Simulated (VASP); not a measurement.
Energy against volume of Mg$_{2}$Si (antifluorite). Calculation: PBE GGA with D3 dispersion (zero damping), VASP's PBE PAW potentials (set 64) (plane waves; VASP). Run with 520 eV cut-off, 6×6×6 Γ-centred mesh, Gaussian smearing of 0.050 eV, potentials Mg Si.

```tsv
V (Å³/atom)	E (eV/atom)
20.038	-3.17709
20.658	-3.18086
21.278	-3.17796
21.898	-3.16935
```

Task: Fit these four points and predict the energy of the run at 19.419 Å³/atom.

Result: A cubic in V^(−2/3), the third-order Birch-Murnaghan form, passes through the four points with V0 = 20.68 Å³/atom and B0 = 57 GPa, and gives -3.1655 eV/atom there. The run gave -3.1655 eV/atom, +0.0 meV/atom from the fit; all five points give B0 = 57 GPa.

The compound is Mg2Si in the antifluorite structure. It was relaxed first.
